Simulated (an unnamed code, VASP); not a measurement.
# Co (vacuum gap of 6.0 A between two Co(111) faces): VASP beside the unnamed code, part 2 of 2

Wanted: the spread between two codes on one cell, functional and k mesh. The cell is taken from a series of runs on this material, whose earlier steps may have relaxed, scaled, displaced or heated it; both programs get it as it stands.

VASP 6.6.1 and the unnamed code.

So far: The structure; the unnamed code: single point, PBE.

**3. VASP: single point, PBE**

Level of this step: PBE, spin-polarised from a ferromagnetic start; plane waves and PAW (Co) (VASP).

The same cell, functional, mesh and smearing now go to VASP, with its own data sets.

Lines of VASP's logs that name or quote its potential files are left out.

INCAR reads:

```
SYSTEM = Co
PREC = Accurate
ENCUT = 520
EDIFF = 1E-06
NELM = 200
ISMEAR = -1
SIGMA = 0.1
LREAL = .FALSE.
ALGO = Normal
GGA = PE
NBANDS = 84
ISPIN = 2
MAGMOM = 1.69 1.69 1.7 1.69 1.72 1.8 1.8 1.72 1.69 1.7 1.69 1.69
LASPH = .TRUE.
LMAXMIX = 4
LORBIT = 11
LWAVE = .FALSE.
LCHARG = .FALSE.
ISIF = 2
GGA_COMPAT = .FALSE.
KPAR = 2
```

POSCAR reads:

```
Co
1.0
    2.4890158698      0.0000000000      0.0000000000
    1.2445079349      2.1555509736      0.0000000000
    0.0000000000      0.0000000000     28.3550024230
Co
12
Direct
    0.0000000007      0.0000000007      0.0000000000
    0.3333333340      0.3333333340      0.0716724660
    0.6666666673      0.6666666673      0.1433449320
    0.0000000007      0.0000000007      0.2150173981
    0.3333333340      0.3333333340      0.2866898641
    0.6666666673      0.6666666673      0.3583623301
    0.0000000007      0.0000000007      0.5699652039
    0.3333333340      0.3333333340      0.6416376699
    0.6666666673      0.6666666673      0.7133101360
    0.0000000007      0.0000000007      0.7849826020
    0.3333333340      0.3333333340      0.8566550680
    0.6666666673      0.6666666673      0.9283275340
```

KPOINTS reads:

```
Automatic mesh
0
Gamma
11 11 1
0 0 0
```

The projector-augmented-wave data sets are Co (PBE family, release 64).

Command:

```sh
> mpirun -np 2 vasp_std
```

Numbers of over 12 decimals in the logs are rounded to 6 here.

Log:

```text
[banner, memory and clock lines left out]
running    2 mpi-ranks, on    1 nodes
 distrk:  each k-point on    1 cores,    2 groups
 distr:  one band on    1 cores,    1 groups

 POSCAR found type information on POSCAR Co
 POSCAR found :  1 types and      12 ions
 LDA part: xc-table for (Slater+PW92), standard interpolation
 POSCAR, INCAR and KPOINTS ok, starting setup
 FFT: planning ... GRIDC
 FFT: planning ... GRID_SOFT
 FFT: planning ... GRID
 WAVECAR not read
 entering main loop
       N       E                     dE             d eps       ncg     rms          rms(c)
DAV:   1     0.893999855514E+03    0.89400E+03   -0.44047E+04  5384   0.169E+03
DAV:   2     0.169154224207E+01   -0.89231E+03   -0.83209E+03  5376   0.354E+02
DAV:   3    -0.922870661512E+02   -0.93979E+02   -0.77330E+02  5444   0.148E+02
DAV:   4    -0.955700883618E+02   -0.32830E+01   -0.32459E+01  5964   0.322E+01
DAV:   5    -0.956525946077E+02   -0.82506E-01   -0.82470E-01  8048   0.345E+00    0.357E+01
DAV:   6    -0.198507501883E+03   -0.10285E+03   -0.21046E+02  7828   0.219E+02    0.999E+01
DAV:   7    -0.126032336042E+03    0.72475E+02   -0.17554E+02  7808   0.104E+02    0.735E+01
DAV:   8    -0.111124854600E+03    0.14907E+02   -0.76506E+01  6496   0.978E+01    0.672E+01
DAV:   9    -0.118639655177E+03   -0.75148E+01   -0.12523E+02  7436   0.870E+01    0.590E+01
DAV:  10    -0.100440259996E+03    0.18199E+02   -0.55899E+01  6260   0.115E+02    0.582E+01
DAV:  11    -0.848723003193E+02    0.15568E+02   -0.32461E+01  6976   0.688E+01    0.410E+01
DAV:  12    -0.803735346613E+02    0.44988E+01   -0.22491E+01  6292   0.599E+01    0.252E+01
DAV:  13    -0.872454887095E+02   -0.68720E+01   -0.23381E+01  6912   0.568E+01    0.443E+01
DAV:  14    -0.800944691370E+02    0.71510E+01   -0.10756E+01  6120   0.427E+01    0.188E+01
[...]
DAV:  41    -0.830411377132E+02    0.49788E-05   -0.93195E-05  6960   0.990E-02    0.480E-02
DAV:  42    -0.830411563446E+02   -0.18631E-04   -0.13132E-04  7160   0.105E-01    0.848E-02
DAV:  43    -0.830411299669E+02    0.26378E-04   -0.39764E-05  5956   0.658E-02    0.567E-02
DAV:  44    -0.830411266248E+02    0.33421E-05   -0.53199E-06  4676   0.185E-02    0.493E-02
DAV:  45    -0.830411240617E+02    0.25631E-05   -0.31843E-06  3636   0.115E-02    0.426E-02
DAV:  46    -0.830411227877E+02    0.12740E-05   -0.28356E-06  3476   0.115E-02    0.354E-02
DAV:  47    -0.830411196249E+02    0.31628E-05   -0.24796E-05  4184   0.336E-02    0.178E-02
DAV:  48    -0.830411202867E+02   -0.66177E-06   -0.50511E-06  4828   0.160E-02
   1 F= -.83041120E+02 E0= -.82810388E+02  d E =-.461464E+00  mag=    19.6622
```

Parts of OUTCAR (step 3):

```text
ion  position               nearest neighbor table
   1  0.000  0.000  0.000-  12 2.49  12 2.49   2 2.49   2 2.49   2 2.49  12 2.49
   2  0.333  0.333  0.072-   3 2.49   1 2.49   3 2.49   1 2.49   3 2.49   1 2.49
   3  0.667  0.667  0.143-   2 2.49   2 2.49   2 2.49   4 2.49   4 2.49   4 2.49
   4  0.000  0.000  0.215-   5 2.49   5 2.49   5 2.49   3 2.49   3 2.49   3 2.49
   5  0.333  0.333  0.287-   4 2.49   6 2.49   4 2.49   6 2.49   4 2.49   6 2.49
   6  0.667  0.667  0.358-   5 2.49   5 2.49   5 2.49
   7  0.000  0.000  0.570-   8 2.49   8 2.49   8 2.49
   8  0.333  0.333  0.642-   7 2.49   7 2.49   7 2.49   9 2.49   9 2.49   9 2.49
   9  0.667  0.667  0.713-  10 2.49  10 2.49  10 2.49   8 2.49   8 2.49   8 2.49
  10  0.000  0.000  0.785-   9 2.49   9 2.49  11 2.49  11 2.49  11 2.49   9 2.49
  11  0.333  0.333  0.857-  12 2.49  10 2.49  12 2.49  10 2.49  12 2.49  10 2.49
  12  0.667  0.667  0.928-   1 2.49  11 2.49   1 2.49  11 2.49  11 2.49   1 2.49

  LATTYP: Found a hexagonal cell.
 ALAT       =     2.4890158697
 C/A-ratio  =    11.3920536899

 Subroutine GETGRP returns: Found 12 space group operations
 (whereof  6 operations were pure point group operations)

The static configuration has the point symmetry C_3v.
 The point group associated with its full space group is D_3d.

 Found     16 irreducible k-points:

   k-points           NKPTS =     16   k-points in BZ     NKDIM =     16   number of bands    NBANDS=     84

   dimension x,y,z NGX =    20 NGY =   20 NGZ =  216
   dimension x,y,z NGXF=    40 NGYF=   40 NGZF=  432

   ENCUT  =  520.0 eV  38.22 Ry    6.18 a.u.   4.63  4.63 52.72*2*pi/ulx,y,z

   NELECT =     108.0000    total number of electrons

 k-points in reciprocal lattice and weights: Automatic mesh
   0.00000000  0.00000000  0.00000000       0.008
   0.09090909  0.00000000  0.00000000       0.050
   0.18181818 -0.00000000  0.00000000       0.050
   0.27272727  0.00000000  0.00000000       0.050
   0.36363636  0.00000000  0.00000000       0.050
   0.45454545  0.00000000  0.00000000       0.050
   0.18181818  0.09090909  0.00000000       0.050
   0.27272727  0.09090909  0.00000000       0.099
   0.36363636  0.09090909  0.00000000       0.099
[...]
-0.45454545  0.27272727  0.00000000       0.050
  -0.36363636  0.27272727  0.00000000       0.050

 average (electrostatic) potential at core
       1 -80.4393       2 -80.4396       3 -80.4414       4 -80.4344       5 -80.4656
       6 -80.3170       7 -80.3170       8 -80.4656       9 -80.4344      10 -80.4414
      11 -80.4396      12 -80.4393

 E-fermi :   8.2075

 spin component 1
 k-point     1 :       0.0000    0.0000    0.0000
  band No.  band energies     occupation
    ...
     69       7.3391      0.99983
     70       7.4083      0.99966
     71       7.4083      0.99966
     72       8.0448      0.83578
     73       8.2018      0.51408
     74      13.5065      0.00000
     75      14.6144      0.00000
     76      16.0050      0.00000
     77      16.4650      0.00000
     78      18.9269      0.00000
    ...

 k-point     2 :       0.0909    0.0000    0.0000
  band No.  band energies     occupation
    ...
     66       7.2447      0.99993
     67       7.3497      0.99981
     68       7.4197      0.99962
     69       7.5199      0.99897
     70       7.9699      0.91496
     71       8.4051      0.12175
     72       9.0769      0.00017
     73       9.1293      0.00010
     74      13.7264      0.00000
     75      14.6877      0.00000
    ...

 k-point     3 :       0.1818   -0.0000    0.0000
  band No.  band energies     occupation
    ...
     64       7.2664      0.99992
     65       7.3625      0.99979
     66       7.3755      0.99976
     67       7.4481      0.99950
     68       7.8018      0.98298
     69       8.3391      0.21147
     70       9.0332      0.00026
     71       9.6623      0.00000
     72      10.5295      0.00000
     73      10.7576      0.00000
    ...

 k-point     4 :       0.2727    0.0000    0.0000
  band No.  band energies     occupation
    ...
     63       7.2964      0.99989
     64       7.3362      0.99984
     65       7.4098      0.99966
     66       7.4858      0.99927
     67       7.8851      0.96171
     68       8.5352      0.03637
     69       9.2948      0.00002
     70      10.2001      0.00000
     71      11.0460      0.00000
     72      12.1479      0.00000
    ...

 k-point     5 :       0.3636    0.0000    0.0000
  band No.  band energies     occupation
    ...
     62       7.4790      0.99931
     63       7.5313      0.99884
     64       7.5469      0.99865
     65       7.5516      0.99858
     66       7.9214      0.94585
     67       8.6444      0.01250
     68       9.4834      0.00000
     69      10.4094      0.00000
     70      11.4206      0.00000
     71      12.4363      0.00000
    ...

 k-point     6 :       0.4545    0.0000    0.0000
  band No.  band energies     occupation
    ...
     57       7.5782      0.99815
     58       7.6177      0.99726
     59       7.6386      0.99663
     60       7.6572      0.99594
     61       7.8574      0.97072
     62       8.3461      0.19995
     63       8.8107      0.00239
     64       9.1908      0.00005
     65       9.4491      0.00000
     66       9.6064      0.00000
    ...

  Total       -2.4684732     -2.4684732     -1.3670414      0.0000000     -0.0000000     -0.0000000
  in kB      -25.9970067    -25.9970067    -14.3971522      0.0000000     -0.0000000     -0.0000000
  external PRESSURE =     -22.1303885 kB  Pullay stress =       0.0000000 kB

  energy-cutoff  :      520.00
  volume of cell :      152.13
      direct lattice vectors                 reciprocal lattice vectors
     2.489015870  0.000000000  0.000000000     0.401765217 -0.231959256  0.000000000
     1.244507935  2.155550974  0.000000000     0.000000000  0.463918512  0.000000000
     0.000000000  0.000000000 28.355002423     0.000000000  0.000000000  0.035267146

 POSITION                                       TOTAL-FORCE (eV/Angst)
 -----------------------------------------------------------------------------------
      0.00000      0.00000      0.00000        -0.000000     -0.000000      0.015192
      1.24451      0.71852      2.03227        -0.000000     -0.000000     -0.021545
      2.48902      1.43703      4.06455         0.000000     -0.000000      0.034197
      0.00000      0.00000      6.09682         0.000000      0.000000     -0.103519
      1.24451      0.71852      8.12909        -0.000000      0.000000      0.391503
      2.48902      1.43703     10.16136         0.000000     -0.000000     -0.323905
      0.00000      0.00000     16.16136         0.000000      0.000000      0.323905
      1.24451      0.71852     18.19364         0.000000      0.000000     -0.391503
      2.48902      1.43703     20.22591        -0.000000     -0.000000      0.103519
      0.00000      0.00000     22.25818        -0.000000      0.000000     -0.034197
      1.24451      0.71852     24.29046         0.000000      0.000000      0.021545
      2.48902      1.43703     26.32273         0.000000      0.000000     -0.015192
 -----------------------------------------------------------------------------------
    total drift:                                0.000000      0.000000     -0.000024

  FREE ENERGIE OF THE ION-ELECTRON SYSTEM (eV)
  ---------------------------------------------------
  free  energy   TOTEN  =       -83.0411202867 eV

  energy  without entropy=      -82.5796564275  energy(sigma->0) =      -82.81038836

 total charge
# of ion       s       p       d       tot
------------------------------------------
    1        0.487   0.519   7.256   8.262
    2        0.488   0.519   7.256   8.263
    3        0.487   0.519   7.256   8.262
    4        0.488   0.518   7.258   8.264
    5        0.483   0.516   7.258   8.257
    6        0.478   0.401   7.221   8.101
    7        0.478   0.401   7.221   8.101
    8        0.483   0.516   7.258   8.257
    9        0.488   0.518   7.258   8.264
   10        0.487   0.519   7.256   8.262
   11        0.488   0.519   7.256   8.263
   12        0.487   0.519   7.256   8.262
--------------------------------------------------
tot          5.823   5.985  87.011  98.819

 magnetization (x)
# of ion       s       p       d       tot
------------------------------------------
    1       -0.013  -0.047   1.696   1.636
    2       -0.013  -0.047   1.696   1.637
    3       -0.014  -0.047   1.700   1.639
    4       -0.013  -0.047   1.688   1.629
    5       -0.015  -0.052   1.729   1.662
    6       -0.010  -0.043   1.799   1.746
    7       -0.010  -0.043   1.799   1.746
    8       -0.015  -0.052   1.729   1.662
    9       -0.013  -0.047   1.688   1.629
   10       -0.014  -0.047   1.700   1.639
   11       -0.013  -0.047   1.696   1.637
   12       -0.013  -0.047   1.696   1.636
--------------------------------------------------
tot         -0.154  -0.566  20.618  19.897

[... 6 further parts left out ...]
```

The run ends at a pressure of -2.21 GPa, with forces up to 0.39 eV/Å.

**4. Differences**

Known differences besides the potentials themselves: VASP starts from the moments at which the unnamed code ended; the data sets hold 204 valence electrons in the unnamed code (on its default PAW (the set named soft_2) files) and 108 in VASP; the cutoff is 420 eV in the unnamed code and 520 eV in VASP; site moments are counted in spheres of each program's own size. Total energies have different zeros and are not compared.

Both answers:

| quantity | unnamed code | VASP | difference |
| --- | --- | --- | --- |
| total moment (μB) | 19.76 | 19.66 | +0.10 |
| moment on Co7 (μB) | 1.80 | 1.75 | +0.05 |
| moment on Co6 (μB) | 1.80 | 1.75 | +0.05 |
| moment on Co8 (μB) | 1.72 | 1.66 | +0.06 |
| moment on Co5 (μB) | 1.72 | 1.66 | +0.06 |
| moment on Co3 (μB) | 1.70 | 1.64 | +0.06 |
| moment on Co10 (μB) | 1.70 | 1.64 | +0.06 |
| moment on Co11 (μB) | 1.70 | 1.64 | +0.06 |
| moment on Co2 (μB) | 1.70 | 1.64 | +0.06 |

**5. Outcome**

| Quantity | Value |
| --- | --- |
| difference in total moment (single point, PBE) | 0.096 μB |

**Reading.** The difference in total moment is 0.096 μB (single point, PBE). The data sets hold unlike numbers of valence electrons (204 in the unnamed code and 108 in VASP), so part of the differences may come from the potentials. Such differences can come from data sets, numerical settings and the points named under the comparisons, not from the functional's error against experiment.

[Lines on the potential files, build, host, timing and source positions are cut from VASP's logs without a mark.]

[Logs are printed without paths, hosts, clocks, repeated set-up lines and the standing remarks that a program may print on its own settings, such as how far it seeks lower states.]

[Hosts, paths, dates, database ids (printed as entryN), source tags and the programs' standing remarks are cut or masked in the printed files.]

[VASP runs that did not converge can be left out without a line of their own.]
